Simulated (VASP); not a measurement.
Input for VASP

### POSCAR
```
AgI
1
    2.3140641778    -4.0485627701     0.0000000000
    2.3140641778     4.0485627701     0.0000000000
    0.0000000000     0.0000000000     7.5593469916
Ag I
2 2
Direct
  0.6666670000   0.3333330000   0.5001138378
  0.3333330000   0.6666670000   0.0001138378
  0.6666670000   0.3333330000   0.8748861622
  0.3333330000   0.6666670000   0.3748861622
```

**KPOINTS**
```
Automatic mesh
0
Gamma
6 6 4
0 0 0
```

**INCAR**
```
# general
SYSTEM  = AgI
PREC    = Accurate
ENCUT   = 480
LREAL   = F
LASPH   = T

# electronic loop
EDIFF   = 1E-7
NELM    = 100
ALGO    = Normal
LMAXMIX = 4

# smearing
ISMEAR  = 0
SIGMA   = 0.05

# functional
GGA     = PE

# ions
ISIF    = 2

# output
LWAVE   = F
LCHARG  = F
```

POTCAR, in this order: Ag I (PBE.64 set). Program: vasp_std.

Question: Write an equivalent input for Quantum ESPRESSO's pw.x.

Answer: One equivalent input (not run):
```
&CONTROL
  calculation = 'scf'
  pseudo_dir = './pseudo'
  outdir = './out'
  tprnfor = .true.
  tstress = .true.
/
&SYSTEM
  ibrav = 0
  nat = 4
  ntyp = 2
  ecutwfc = 82
  occupations = 'smearing'
  smearing = 'gaussian'
  degauss = 0.003675
  input_dft = 'pbe'
/
&ELECTRONS
  conv_thr = 7.3e-09
  electron_maxstep = 100
/
ATOMIC_SPECIES
  Ag 107.868 Ag.upf
  I 126.904 I.upf
CELL_PARAMETERS angstrom
     2.3140642   -4.0485628    0.0000000
     2.3140642    4.0485628    0.0000000
     0.0000000    0.0000000    7.5593470
ATOMIC_POSITIONS crystal
  Ag   0.6666670  0.3333330  0.5001138
  Ag   0.3333330  0.6666670  0.0001138
  I    0.6666670  0.3333330  0.8748862
  I    0.3333330  0.6666670  0.3748862
K_POINTS automatic
  6 6 4 0 0 0
```
What does not carry over: the potentials are each code's own (VASP's PAW set, PseudoDojo norm-conserving files in pw.x), so ENCUT and ecutwfc are chosen apart and not converted; conv_thr bounds pw.x's estimated SCF error, while EDIFF bounds the energy change between steps.

The compound is AgI in the wurtzite structure. This cell was strained or had an atom moved on purpose.
